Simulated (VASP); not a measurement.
# HfTaN3 (C222_1) in VASP: density of states with PBE

Aim: the density of states of HfTaN3 with PBE.

All numbers are computed with VASP 6.6.1; they aren't measurements. Logs are shortened: lines on timing, memory, paths and dates and some standing lists are left out, and cuts for length are marked.

**1. Starting point**

Symmetry: C222_1, No. 20, orthorhombic system. The conventional cell has a = 3.059 Å, b = 9.907 Å, c = 7.397 Å, α = 90.00°, β = 90.00°, γ = 90.00°. Around Hf (site symmetry 2) lie 6 N at 2.13 to 2.35 Å. Ta (site symmetry 2) is surrounded by 6 N at 1.99 to 2.27 Å. Around N (site symmetry 2) lie 2 Ta at 2.07 Å and 2 Hf at 2.13 Å. N (site symmetry 1) is surrounded by 2 Ta at 1.99 to 2.27 Å.

The cell was built by a generator and needn't be a form met in nature.

**2. Density of states, PBE**

POSCAR reads:

```
HfTaN3                                  
1.0
    1.5293626394     -4.9536385589      0.0000000000
    1.5293626394      4.9536385589      0.0000000000
    0.0000000000      0.0000000000      7.3970867049
  Hf              Ta              N             
     2     2     6
Direct
     0.7583593794135535    0.2416406205864465    0.2500000000000000
     0.2416406205864465    0.7583593794135535    0.7500000000000000
     0.4327737183125713    0.4327737183125713    0.0000000000000000
     0.5672262816874286    0.5672262816874286    0.5000000000000000
     0.4080861342344597    0.5919138657655403    0.2500000000000000
     0.5919138657655403    0.4080861342344597    0.7500000000000000
     0.1364193723906551    0.8579043167494174    0.0713861119552510
     0.1420956832505827    0.8635806276093448    0.4286138880447490
     0.8635806276093448    0.1420956832505827    0.5713861119552510
     0.8579043167494174    0.1364193723906551    0.9286138880447490
```

INCAR.step1 reads:

```
PREC = Accurate
ENCUT = 520
EDIFF = 1E-6
ISMEAR = 0
SIGMA = 0.1
LREAL = F
LASPH = T
NELM = 80
ALGO = Fast
ISIF = 2
LWAVE = F
LCHARG = T
LMAXMIX = 4
GGA = PE
KPAR = 4
```

KPOINTS.step1 reads:

```
regular mesh
0
Gamma
  10 10 4
```

INCAR.step2 reads:

```
PREC = Accurate
ENCUT = 520
EDIFF = 1E-6
ISMEAR = -5
SIGMA = 0.1
LREAL = F
LASPH = T
NELM = 80
ALGO = Fast
ISIF = 2
LWAVE = F
LCHARG = F
LMAXMIX = 4
GGA = PE
LORBIT = 11
KPAR = 4
NEDOS = 1001
ICHARG = 11
```

KPOINTS.step2 reads:

```
regular mesh
0
Gamma
  15 15 6
```

Potentials or basis: VASP PAW PBE potentials, release 64 (Hf_pv, Ta_pv, N).

Launch:

```sh
> cat potpaw_PBE.64/Hf_pv/POTCAR potpaw_PBE.64/Ta_pv/POTCAR potpaw_PBE.64/N/POTCAR > POTCAR
> cp INCAR.step1 INCAR
> cp KPOINTS.step1 KPOINTS
> mpirun -np 4 vasp_std > vasp.out
> cp INCAR.step2 INCAR
> cp KPOINTS.step2 KPOINTS
> mpirun -np 4 vasp_std > vasp.out
```

OUTCAR:

```text
PREC = Accurate
   ENCUT = 520
   EDIFF = 1E-6
   ISMEAR = -5
   LREAL = F
   LASPH = T
   NELM = 80
   ISIF = 2
   GGA = PE
   LORBIT = 11
   ICHARG = 11

 ion  position               nearest neighbor table
   1  0.758  0.242  0.250-   5 2.13   5 2.13   7 2.33   8 2.33   7 2.35   8 2.35  10 2.58   9 2.58
                             4 3.16   3 3.16   4 3.30   3 3.30   4 3.49   3 3.49
   2  0.242  0.758  0.750-   6 2.13   6 2.13   9 2.33  10 2.33  10 2.35   9 2.35   8 2.58   7 2.58
                             4 3.16   3 3.16   4 3.30   3 3.30   4 3.49   3 3.49
   3  0.433  0.433  0.000-   7 1.99  10 1.99   5 2.07   6 2.07   7 2.27  10 2.27   1 3.16   2 3.16
                             1 3.30   2 3.30   1 3.49   2 3.49
   4  0.567  0.567  0.500-   8 1.99   9 1.99   5 2.07   6 2.07   8 2.27   9 2.27   1 3.16   2 3.16
                             1 3.30   2 3.30   1 3.49   2 3.49
   5  0.408  0.592  0.250-   3 2.07   4 2.07   1 2.13   1 2.13
   6  0.592  0.408  0.750-   3 2.07   4 2.07   2 2.13   2 2.13
   7  0.136  0.858  0.071-   3 1.99   3 2.27   1 2.33   1 2.35   2 2.58
   8  0.142  0.864  0.429-   4 1.99   4 2.27   1 2.33   1 2.35   2 2.58
   9  0.864  0.142  0.571-   4 1.99   4 2.27   2 2.33   2 2.35   1 2.58
  10  0.858  0.136  0.929-   3 1.99   3 2.27   2 2.33   2 2.35   1 2.58

  LATTYP: Found a base centered orthorhombic cell.
 ALAT       =     3.0587252788
 B/A-ratio  =     3.2390215579
 C/A-ratio  =     2.4183560244

  Lattice vectors:

 A1 = (   1.5293626394,  -4.9536385589,   0.0000000000)
 A2 = (   1.5293626394,   4.9536385589,   0.0000000000)
 A3 = (   0.0000000000,   0.0000000000,   7.3970867049)

Analysis of symmetry for initial positions (statically):
=====================================================================
 Subroutine PRICEL returns:
 Original cell was already a primitive cell.

 Routine SETGRP: Setting up the symmetry group for a
 base centered orthorhombic supercell.

 Subroutine GETGRP returns: Found  4 space group operations
 (whereof  2 operations were pure point group operations)
 out of a pool of  8 trial point group operations.

The static configuration has the point symmetry C_2 .
 The point group associated with its full space group is D_2 .

Analysis of symmetry for dynamics (positions and initial velocities):
=====================================================================
 Subroutine PRICEL returns:
 Original cell was already a primitive cell.

 Routine SETGRP: Setting up the symmetry group for a
 base centered orthorhombic supercell.

 Subroutine GETGRP returns: Found  4 space group operations
 (whereof  2 operations were pure point group operations)
 out of a pool of  8 trial point group operations.

The dynamic configuration has the point symmetry C_2 .
 The point group associated with its full space group is D_2 .

 Subroutine INISYM returns: Found  4 space group operations
 (whereof  2 operations are pure point group operations),
 and found     1 'primitive' translations

----------------------------------------------------------------------------------------

                                     Primitive cell

  volume of cell :     112.0793

  direct lattice vectors                    reciprocal lattice vectors
     1.529362639 -4.953638559  0.000000000     0.326933578 -0.100935907  0.000000000
     1.529362639  4.953638559  0.000000000     0.326933578  0.100935907  0.000000000
     0.000000000  0.000000000  7.397086705     0.000000000  0.000000000  0.135188357

  length of vectors
     5.184350013  5.184350013  7.397086705     0.342160228  0.342160228  0.135188357

  position of ions in fractional coordinates (direct lattice)
     0.758359379  0.241640621  0.250000000
     0.241640621  0.758359379  0.750000000
     0.432773718  0.432773718  0.000000000
     0.567226282  0.567226282  0.500000000
     0.408086134  0.591913866  0.250000000
     0.591913866  0.408086134  0.750000000
     0.136419372  0.857904317  0.071386112
     0.142095683  0.863580628  0.428613888
     0.863580628  0.142095683  0.571386112
     0.857904317  0.136419372  0.928613888

  ion indices of the primitive-cell ions
   primitive index   ion index
                 1           1
                 2           2
                 3           3
                 4           4
                 5           5
                 6           6
[... 32 lines left out ...]

 Following reciprocal coordinates:
            Coordinates               Weight
  0.000000  0.000000  0.000000      1.000000
  0.066667 -0.000000  0.000000      4.000000
  0.133333  0.000000  0.000000      4.000000
  0.200000 -0.000000  0.000000      4.000000
  0.266667  0.000000  0.000000      4.000000
  0.333333 -0.000000  0.000000      4.000000
[... 16 lines left out ...]
  0.133333  0.133333  0.000000      2.000000
  0.200000  0.133333  0.000000      4.000000
 [... further k-points ...]
   k-points           NKPTS =    256   k-points in BZ     NKDIM =    256   number of bands    NBANDS=     43
   number of dos      NEDOS =   1001   number of ions     NIONS =     10
   total plane-waves  NPLWV =  89600
   dimension x,y,z NGX =    40 NGY =   40 NGZ =   56
   dimension x,y,z NGXF=    80 NGYF=   80 NGZF=  112
   ions per type =               2   2   6
   NGX,Y,Z   is equivalent  to a cutoff of  12.83, 12.83, 12.59 a.u.
   NGXF,Y,Z  is equivalent  to a cutoff of  25.65, 25.65, 25.17 a.u.
 SYSTEM =  unknown system
   PREC   = accura    normal or accurate (medium, high low for compatibility)
   ISTART =      0    job   : 0-new  1-cont  2-samecut
   ICHARG =     11    charge: 1-file 2-atom 10-const
   ISPIN  =      1    spin polarized calculation?
   LNONCOLLINEAR =      F non collinear calculations
   LSORBIT =      F    spin-orbit coupling
   LASPH  =      T    aspherical Exc in radial PAW
   ENCUT  =  520.0 eV  38.22 Ry    6.18 a.u.   9.64  9.64 13.75*2*pi/ulx,y,z
   NELM   =     80;   NELMIN=  2; NELMDL=  0     # of ELM steps
   EDIFF  = 0.1E-05   stopping-criterion for ELM
   LREAL  =      F    real-space projection
   EDIFFG = 0.1E-04   stopping-criterion for IOM
   NSW    =      0    number of steps for IOM
   IBRION =     -1    ionic relax: 0-MD 1-quasi-New 2-CG
   NFREE  =      0    steps in history (QN), initial steepest desc. (CG)
   ISIF   =      2    stress and relaxation
   ISYM   =      2    0-nonsym 1-usesym 2-fastsym
   POTIM  = 0.5000    time-step for ionic-motion
   TEBEG  =    0.0;   TEEND  =   0.0 temperature during run
   PSTRESS=    0.0 pullay stress
   NELECT =      72.0000    total number of electrons
   NUPDOWN=      -1.0000    fix difference up-down
   EMIN   =  10.00;   EMAX   =-10.00  energy-range for DOS
   EFERMI =   0.00;   METHOD = LEGACY
   ISMEAR =    -5;   SIGMA  =   0.10  broadening in eV -4-tet -1-fermi 0-gaus
   EFERMI_NEDOS =   21; number of points for ismear=-14 and -15
   IALGO  =     68    algorithm
   IMIX   =      4    mixing-type and parameters
     AMIX     =   0.40;   BMIX     =  1.00
     AMIX_MAG =   1.60;   BMIX_MAG =  1.00
  volume/ion in A,a.u.               =      11.21        75.63
  Fermi-wavevector in a.u.,A,eV,Ry     =   1.412572  2.669373 27.148504  1.995359
  Thomas-Fermi vector in A             =   2.534307
   LORBIT       =     11    0 simple, 1 ext, 2 COOP (PROOUT), +10 PAW based schemes
   GGA     = PE    functional components
   LHFCALC =     F    Hartree Fock is set to
   AEXX    =    0.0000 exact exchange contribution
   IVDW    =     0    specifies the selected vdW correction
   LEPSILON=     F    determine dielectric tensor
   LRPA    =     F    only Hartree local field effects (RPA)
 non-spin polarized calculation
 RMM-DIIS sequential band-by-band and
 Fermi weights with tetrahedron method with Bloechl corrections
  energy-cutoff  :      520.00
  volume of cell :      112.08
 maximum number of plane-waves:      3046

 number of electron      71.9999989 magnetization

 Free energy of the ion-electron system (eV)
  ---------------------------------------------------
  ext. energy  EPLUGINS =         0.00000000
  ---------------------------------------------------
  free energy    TOTEN  =      -106.66198117 eV

  energy without entropy =     -106.66198117  energy(sigma->0) =     -106.66198117

 E-fermi :   5.9138     XC(G=0): -12.3776

 val. band max:        5.9452105035   @ k =  -0.1333   0.1333   0.0000
 cond. band min:       5.8448695188   @ k =  -0.4000   0.4000   0.0000
 fundamental gap:     -0.1003409847
 Fermi energy:         5.9138363905

 k-point     1 :       0.0000    0.0000    0.0000
  band No.  band energies     occupation
      1     -28.9681      2.00000
      2     -28.9503      2.00000
      3     -28.9080      2.00000
      4     -28.8109      2.00000
      5     -28.6598      2.00000
      6     -28.6567      2.00000
[... 1093 lines left out ...]
     42       9.7911      0.00000
     43       9.8891      0.00000

 [... further k-points ...]

------------------------ aborting loop because EDIFF is reached ----------------------------------------

  FORCE on cell =-STRESS in cart. coord.  units (eV):
  Direction    XX          YY          ZZ          XY          YZ          ZX
  --------------------------------------------------------------------------------------
  -------------------------------------------------------------------------------------
  Total        0.0498271     -0.0057003      0.0409129      0.0000000      0.0000000      0.0000000
  in kB        0.7122804     -0.0814859      0.5848509      0.0000000      0.0000000      0.0000000
  external PRESSURE =       0.4052151 kB  Pullay stress =       0.0000000 kB

 VOLUME and BASIS-vectors are now :
 -----------------------------------------------------------------------------
  energy-cutoff  :      520.00
  volume of cell :      112.08
      direct lattice vectors                 reciprocal lattice vectors
     1.529362639 -4.953638559  0.000000000     0.326933578 -0.100935907  0.000000000
     1.529362639  4.953638559  0.000000000     0.326933578  0.100935907  0.000000000
     0.000000000  0.000000000  7.397086705     0.000000000  0.000000000  0.135188357

 POSITION                                       TOTAL-FORCE (eV/Angst)
 -----------------------------------------------------------------------------------
      1.52936     -2.55964      1.84927         0.000000     -0.013181      0.000000
      1.52936      2.55964      5.54782         0.000000      0.013181      0.000000
      1.32374      0.00000      0.00000        -0.025392      0.000000      0.000000
      1.73499      0.00000      3.69854         0.025392      0.000000      0.000000
      1.52936      0.91062      1.84927         0.000000      0.010175      0.000000
      1.52936     -0.91062      5.54782         0.000000     -0.010175      0.000000
      1.52068      3.57398      0.52805         0.007266      0.011433     -0.007054
      1.53804      3.57398      3.17049        -0.007266      0.011433      0.007054
      1.53804     -3.57398      4.22659        -0.007266     -0.011433     -0.007054
      1.52068     -3.57398      6.86904         0.007266     -0.011433      0.007054
 -----------------------------------------------------------------------------------
    total drift:                                0.000000     -0.000000      0.000000

  FREE ENERGIE OF THE ION-ELECTRON SYSTEM (eV)
  ---------------------------------------------------
  free  energy   TOTEN  =      -106.6619811700 eV

  energy  without entropy=     -106.6619811700  energy(sigma->0) =     -106.66198117

 total charge

# of ion       s       p       d       tot
------------------------------------------
    1        0.290   6.556   1.551   8.398
    2        0.290   6.556   1.551   8.398
    3        0.359   6.323   2.248   8.929
    4        0.359   6.323   2.248   8.929
    5        1.257   2.572   0.000   3.828
    6        1.257   2.572   0.000   3.828
    7        1.253   2.471   0.000   3.724
    8        1.253   2.471   0.000   3.724
    9        1.253   2.471   0.000   3.724
   10        1.253   2.471   0.000   3.724
--------------------------------------------------
tot          8.821  40.786   7.597  57.205
```

It took 5.7 min on 4 MPI ranks of Intel Xeon 6975P-C (Granite Rapids), shared host; peak memory 1 GiB.

Results:

| Property | Result |
| --- | --- |
| Valence electrons inside the program's atomic spheres | Hf 8.40; Ta 8.93; N 3.83, 3.72 |

Levels at points of the mesh, in eV from the Fermi level:
| k point | band 33 | band 34 | band 35 | band 36 | band 37 | band 38 | band 39 | band 40 |
| --- | --- | --- | --- | --- | --- | --- | --- | --- |
| (0.00, 0.00, 0.00) | -0.90 | -0.65 | -0.40 | 0.10 | 0.78 | 2.08 | 2.53 | 2.98 |
| (0.00, 0.00, 0.50) | -1.21 | -1.21 | -0.53 | -0.53 | 1.34 | 1.34 | 3.15 | 3.15 |

States per cell in windows of 1 eV (zero at the Fermi level; states under -8 eV left out):
```
from (eV)  total  Ta3_d  Ta4_d  N5_p  N6_p  N7_p  N8_p
     -8.0   0.00   0.00   0.00  0.00  0.00  0.00  0.00
     -7.0   1.69   0.10   0.10  0.09  0.09  0.09  0.09
     -6.0   5.76   0.40   0.40  0.37  0.37  0.30  0.30
     -5.0   7.02   0.54   0.54  0.44  0.44  0.42  0.42
     -4.0   7.10   0.48   0.48  0.44  0.44  0.49  0.49
     -3.0   6.06   0.25   0.25  0.47  0.47  0.44  0.44
     -2.0   7.17   0.20   0.20  0.62  0.62  0.60  0.60
     -1.0   1.50   0.06   0.06  0.13  0.13  0.14  0.14
      0.0   0.47   0.06   0.06  0.01  0.01  0.02  0.02
      1.0   1.44   0.24   0.24  0.03  0.03  0.05  0.05
      2.0   4.42   1.04   1.04  0.08  0.08  0.11  0.11
      3.0   5.20   1.17   1.17  0.11  0.11  0.14  0.14
      4.0   2.56   0.46   0.46  0.04  0.04  0.05  0.05
      5.0   0.05   0.00   0.00  0.00  0.00  0.00  0.00
      6.0   0.00   0.00   0.00  0.00  0.00  0.00  0.00
```

Caveat: tetrahedron occupations give inexact forces and stress in metals. Spin-orbit coupling is left out, which matters for the levels of Hf, Ta.
